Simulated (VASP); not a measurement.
Consider the following.

```yaml
crystal:
  lattice:
    - [1.23367, -2.13678, 0.00000]
    - [1.23367, 2.13678, 0.00000]
    - [0.00000, 0.00000, 7.92714]
  atoms:
    - { symbol: C, position: [0.00000, 0.00000, 0.25000] }
    - { symbol: C, position: [0.00000, 0.00000, 0.75000] }
    - { symbol: C, position: [0.33333, 0.66667, 0.25000] }
    - { symbol: C, position: [0.66667, 0.33333, 0.75000] }
```

Calculation: PBE GGA, VASP's PBE PAW potentials (set 64) (plane waves; VASP 6.6.1). Settings: 600 eV cut-off, 24×24×8 Γ-centred mesh, Gaussian smearing of 0.050 eV, potentials C.

Without a dispersion term in the relaxation, distances and binding between the weakly bound layers, chains or molecules are unreliable, and so is what depends on them.

Each row applies one change to this cell, which was relaxed at other settings and keeps the small stress of the first row; at a fixed cut-off the stress holds a Pulay part, so it need not integrate to ΔE exactly. Stress is in GPa, positive when the cell is compressed.

```json
[
 {"change": "none", "ΔE (meV/atom)": "0.0", "σxx": "-0.24", "σyy": "-0.24", "σzz": "0.05", "largest shear component, with its sign (GPa)": "0.00", "largest force (eV/Å)": "0.000"},
 {"change": "isotropic strain of +0.5 %", "ΔE (meV/atom)": "1.4", "σxx": "-5.32", "σyy": "-5.32", "σzz": "0.03", "largest shear component, with its sign (GPa)": "0.00", "largest force (eV/Å)": "0.000"},
 {"change": "isotropic strain of -0.5 %", "ΔE (meV/atom)": "2.0", "σxx": "5.13", "σyy": "5.13", "σzz": "0.07", "largest shear component, with its sign (GPa)": "0.00", "largest force (eV/Å)": "0.000"},
 {"change": "isotropic strain of +1.0 %", "ΔE (meV/atom)": "6.1", "σxx": "-10.10", "σyy": "-10.10", "σzz": "0.02", "largest shear component, with its sign (GPa)": "0.00", "largest force (eV/Å)": "0.000"},
 {"change": "isotropic strain of -1.0 %", "ΔE (meV/atom)": "(withheld)", "σxx": "(withheld)", "σyy": "(withheld)", "σzz": "(withheld)", "largest shear component, with its sign (GPa)": "(withheld)", "largest force (eV/Å)": "(withheld)"},
 {"change": "isotropic strain of +1.5 %", "ΔE (meV/atom)": "14.0", "σxx": "-14.61", "σyy": "-14.61", "σzz": "0.00", "largest shear component, with its sign (GPa)": "0.00", "largest force (eV/Å)": "0.000"},
 {"change": "isotropic strain of -1.5 %", "ΔE (meV/atom)": "16.8", "σxx": "16.86", "σyy": "16.86", "σzz": "0.12", "largest shear component, with its sign (GPa)": "0.00", "largest force (eV/Å)": "0.000"},
 {"change": "isotropic strain of +2.0 %", "ΔE (meV/atom)": "(withheld)", "σxx": "(withheld)", "σyy": "(withheld)", "σzz": "(withheld)", "largest shear component, with its sign (GPa)": "(withheld)", "largest force (eV/Å)": "(withheld)"},
 {"change": "isotropic strain of -2.0 %", "ΔE (meV/atom)": "29.9", "σxx": "23.25", "σyy": "23.25", "σzz": "0.15", "largest shear component, with its sign (GPa)": "0.00", "largest force (eV/Å)": "0.000"},
 {"change": "isotropic strain of +2.5 %", "ΔE (meV/atom)": "38.8", "σxx": "-22.84", "σyy": "-22.84", "σzz": "-0.02", "largest shear component, with its sign (GPa)": "0.00", "largest force (eV/Å)": "0.000"},
 {"change": "isotropic strain of -2.5 %", "ΔE (meV/atom)": "47.0", "σxx": "30.00", "σyy": "30.00", "σzz": "0.17", "largest shear component, with its sign (GPa)": "0.00", "largest force (eV/Å)": "0.000"},
 {"change": "isotropic strain of +3.0 %", "ΔE (meV/atom)": "55.5", "σxx": "-26.59", "σyy": "-26.59", "σzz": "-0.04", "largest shear component, with its sign (GPa)": "0.00", "largest force (eV/Å)": "0.000"},
 {"change": "isotropic strain of -3.0 %", "ΔE (meV/atom)": "68.2", "σxx": "37.14", "σyy": "37.14", "σzz": "0.21", "largest shear component, with its sign (GPa)": "0.00", "largest force (eV/Å)": "0.000"}
]
```

Problem. What belongs in the gaps?

Solution. 
- isotropic strain of +2.0 %, ΔE (meV/atom): 24.9
- isotropic strain of +2.0 %, σxx: -18.85
- isotropic strain of +2.0 %, σyy: -18.85
- isotropic strain of +2.0 %, σzz: -0.02
- isotropic strain of +2.0 %, largest shear component, with its sign (GPa): 0.00
- isotropic strain of +2.0 %, largest force (eV/Å): 0.000
- isotropic strain of -1.0 %, ΔE (meV/atom): 7.6
- isotropic strain of -1.0 %, σxx: 10.83
- isotropic strain of -1.0 %, σyy: 10.83
- isotropic strain of -1.0 %, σzz: 0.10
- isotropic strain of -1.0 %, largest shear component, with its sign (GPa): 0.00
- isotropic strain of -1.0 %, largest force (eV/Å): 0.000

Failed runs are left out, and for metals the shear rows, which the mesh's noise covers.

The compound is C in the graphite structure.
